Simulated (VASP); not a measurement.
Level of theory: LDA (Ceperley-Alder, Perdew-Zunger), VASP's LDA PAW potentials (set 64) (plane waves; VASP 6.6.1).

VASP ran on this input.

File KPOINTS:
```
Automatic mesh
0
Gamma
8 8 5
0 0 0
```

POSCAR:
```
SiC
1
    1.5292397209    -2.6487206551     0.0000000000
    1.5292397209     2.6487206551     0.0000000000
    0.0000000000     0.0000000000     5.0166904341
Si C
2 2
Direct
  0.6666670000   0.3333330000   0.4995545927
  0.3333330000   0.6666670000   0.9995545927
  0.6666670000   0.3333330000   0.8754454073
  0.3333330000   0.6666670000   0.3754454073
```

**INCAR**
```
SYSTEM  =  SiC
PREC  =  Accurate; ENCUT  =  520; LREAL  =  .FALSE.
LASPH  =  .TRUE.
EDIFF  =  1E-8; NELM  =  100; ALGO  =  Normal
ISMEAR  =  0; SIGMA  =  0.01
LWAVE  =  .FALSE.; LCHARG  =  .FALSE.
LEPSILON  =  .TRUE.
```

POTCAR, in this order: Si C (LDA.64 set). Program: vasp_std.

The run wrote:

OUTCAR:
```
 ion  position               nearest neighbor table
   1  0.667  0.333  0.500-   4 1.87   4 1.87   4 1.87   3 1.89   2 3.07   2 3.07   2 3.07   2 3.07
                             2 3.07   2 3.07
   2  0.333  0.667  1.000-   3 1.87   3 1.87   3 1.87   4 1.89   1 3.07   1 3.07   1 3.07   1 3.07
                             1 3.07   1 3.07
   3  0.667  0.333  0.875-   2 1.87   2 1.87   2 1.87   1 1.89
   4  0.333  0.667  0.375-   1 1.87   1 1.87   1 1.87   2 1.89
  LATTYP: Found a hexagonal cell.
 ALAT       =     3.0584792353
 C/A-ratio  =     1.6402564962
 Subroutine PRICEL returns:
 Original cell was already a primitive cell.
 Subroutine GETGRP returns: Found 12 space group operations
The static configuration has the point symmetry C_3v.
 The point group associated with its full space group is C_6v.
The dynamic configuration has the point symmetry C_3v.
 Subroutine INISYM returns: Found 12 space group operations
 Subroutine IBZKPT returns following result:
 Found     30 irreducible k-points:

 Following reciprocal coordinates:
            Coordinates               Weight
  0.000000  0.000000  0.000000      1.000000
  0.125000  0.000000  0.000000      6.000000
  0.250000  0.000000  0.000000      6.000000
  0.375000  0.000000  0.000000      6.000000
  0.500000  0.000000  0.000000      3.000000
  0.125000  0.125000  0.000000      6.000000
  0.250000  0.125000  0.000000     12.000000
  0.375000  0.125000  0.000000     12.000000
  0.250000  0.250000  0.000000      6.000000
  0.375000  0.250000  0.000000      6.000000
  0.000000  0.000000  0.200000      2.000000
  0.125000  0.000000  0.200000     12.000000
  0.250000  0.000000  0.200000     12.000000
  0.375000  0.000000  0.200000     12.000000
  0.500000  0.000000  0.200000      6.000000
  0.125000  0.125000  0.200000     12.000000
  0.250000  0.125000  0.200000     24.000000
  0.375000  0.125000  0.200000     24.000000
  0.250000  0.250000  0.200000     12.000000
  0.375000  0.250000  0.200000     12.000000
  0.000000  0.000000  0.400000      2.000000
  0.125000  0.000000  0.400000     12.000000
  0.250000  0.000000  0.400000     12.000000
  0.375000  0.000000  0.400000     12.000000
  0.500000  0.000000  0.400000      6.000000
  0.125000  0.125000  0.400000     12.000000
  0.250000  0.125000  0.400000     24.000000
  0.375000  0.125000  0.400000     24.000000
  0.250000  0.250000  0.400000     12.000000
  0.375000  0.250000  0.400000     12.000000
 Subroutine IBZKPT_HF returns following result:
   k-points           NKPTS =     30   k-points in BZ     NKDIM =     30   number of bands    NBANDS=     12
   number of dos      NEDOS =    301   number of ions     NIONS =      4
   total plane-waves  NPLWV =  23040
   dimension x,y,z NGX =    24 NGY =   24 NGZ =   40
   dimension x,y,z NGXF=    48 NGYF=   48 NGZF=   80
   ions per type =               2   2
   PREC   = accura    normal or accurate (medium, high low for compatibility)
   ISTART =      0    job   : 0-new  1-cont  2-samecut
   ICHARG =      2    charge: 1-file 2-atom 10-const
   ISPIN  =      1    spin polarized calculation?
   LNONCOLLINEAR =      F non collinear calculations
   LSORBIT =      F    spin-orbit coupling
   INIWAV =      1    electr: 0-lowe 1-rand  2-diag
   ENCUT  =  520.0 eV  38.22 Ry    6.18 a.u.   5.69  5.69  9.33*2*pi/ulx,y,z
   NELM   =    100;   NELMIN=  2; NELMDL= -5     # of ELM steps
   EDIFF  = 0.1E-07   stopping-criterion for ELM
   LREAL  =      F    real-space projection
   NLSPLINE    = F    spline interpolate recip. space projectors
   LMAXMIX     =    2 max onsite mixed and CHGCAR
   VOSKOWN=      0    Vosko Wilk Nusair interpolation
   EDIFFG = 0.1E-06   stopping-criterion for IOM
   NSW    =      0    number of steps for IOM
...
```

File OUTCAR:
```


 HEAD OF MICROSCOPIC STATIC DIELECTRIC TENSOR (INDEPENDENT PARTICLE, excluding Hartree and local field effects)
 ------------------------------------------------------
           7.344693     0.000000     0.000000
           0.000000     7.344692     0.000000
           0.000000     0.000000     7.595020
 ------------------------------------------------------

 MACROSCOPIC STATIC DIELECTRIC TENSOR (including local field effects in DFT)
 ------------------------------------------------------
           7.009701    -0.000000     0.000000
           0.000000     7.009700    -0.000000
           0.000000     0.000000     7.275568
 ------------------------------------------------------

 PIEZOELECTRIC TENSOR (including local field effects)  for field in x, y, z        (e  Angst)
          XX          YY          ZZ          XY          YZ          ZX
  --------------------------------------------------------------------------------
  x    -0.00000    -0.00000     0.00000     0.00000     0.00000     1.51135
  y     0.00000     0.00000     0.00000     0.00000     1.51134     0.00000
  z     1.19217     1.19217    -2.04278     0.00000     0.00000     0.00000

 PIEZOELECTRIC TENSOR (including local field effects)  for field in x, y, z        (C/m^2)
          XX          YY          ZZ          XY          YZ          ZX
  --------------------------------------------------------------------------------
  x    -0.00000    -0.00000     0.00000     0.00000     0.00000     0.59582
  y     0.00000     0.00000     0.00000     0.00000     0.59582     0.00000
  z     0.46999     0.46999    -0.80533     0.00000     0.00000     0.00000

 BORN EFFECTIVE CHARGES (including local field effects) (in |e|, cummulative output)
 ---------------------------------------------------------------------------------
 ion    1
    1     2.68190     0.00000     0.00000
    2     0.00000     2.68190    -0.00000
    3     0.00000     0.00000     2.87675
 ion    2
    1     2.68190     0.00000    -0.00000
    2     0.00000     2.68190     0.00000
    3     0.00000     0.00000     2.87675
 ion    3
    1    -2.68190     0.00000     0.00000
    2     0.00000    -2.68190     0.00000
    3     0.00000     0.00000    -2.87675
 ion    4
    1    -2.68190    -0.00000    -0.00000
    2     0.00000    -2.68190     0.00000
    3     0.00000     0.00000    -2.87675
```
(Selected blocks of OUTCAR.)

OUTCAR:
```
 val. band max:        8.4152949051   @ k =   0.0000   0.0000   0.0000

 cond. band min:      10.7999107360   @ k =   0.3750   0.2500   0.0000


 Fermi energy:         8.5216253645

 k-point     1 :       0.0000    0.0000    0.0000
  band No.  band energies     occupation
      1      -7.2039      2.00000
      2      -3.5159      2.00000
      3      -0.4000      2.00000
      4       7.0884      2.00000
      5       7.0884      2.00000
      6       8.3070      2.00000
      7       8.4153      2.00000
      8       8.4153      2.00000
      9      13.3196      0.00000
     10      14.8326      0.00000
     11      15.0699      0.00000
     12      15.0700      0.00000

 k-point     2 :       0.1250    0.0000    0.0000
  band No.  band energies     occupation
      1      -6.9288      2.00000
      2      -3.2810      2.00000
      3      -0.1459      2.00000
      4       5.7011      2.00000
      5       6.6466      2.00000
      6       7.4709      2.00000
      7       8.1144      2.00000
      8       8.2591      2.00000
      9      13.6463      0.00000
     10      14.8876      0.00000
     11      15.4040      0.00000
     12      15.5934      0.00000

 k-point     3 :       0.2500    0.0000    0.0000
  band No.  band energies     occupation
      1      -6.1201      2.00000
      2      -2.6297      2.00000
      3       0.5556      2.00000
      4       3.2431      2.00000
      5       5.4841      2.00000
      6       5.8606      2.00000
      7       7.3887      2.00000
      8       7.8102      2.00000
      9      12.4221      0.00000
     10      14.2060      0.00000
     11      15.8251      0.00000
     12      16.0623      0.00000

 k-point     4 :       0.3750    0.0000    0.0000
  band No.  band energies     occupation
      1      -4.8603      2.00000
      2      -1.9506      2.00000
      3       0.7324      2.00000
      4       2.1337      2.00000
      5       3.4045      2.00000
      6       5.2655      2.00000
...
```

The compound is SiC in the wurtzite structure, the rare 2H polytype. It was relaxed first. The conduction band minimum printed is only the lowest point on this mesh, which misses K, where the minimum of 2H-SiC lies, so the gap read from it is too wide. The ions were held fixed, so the dielectric and piezoelectric tensors are the electronic parts alone.
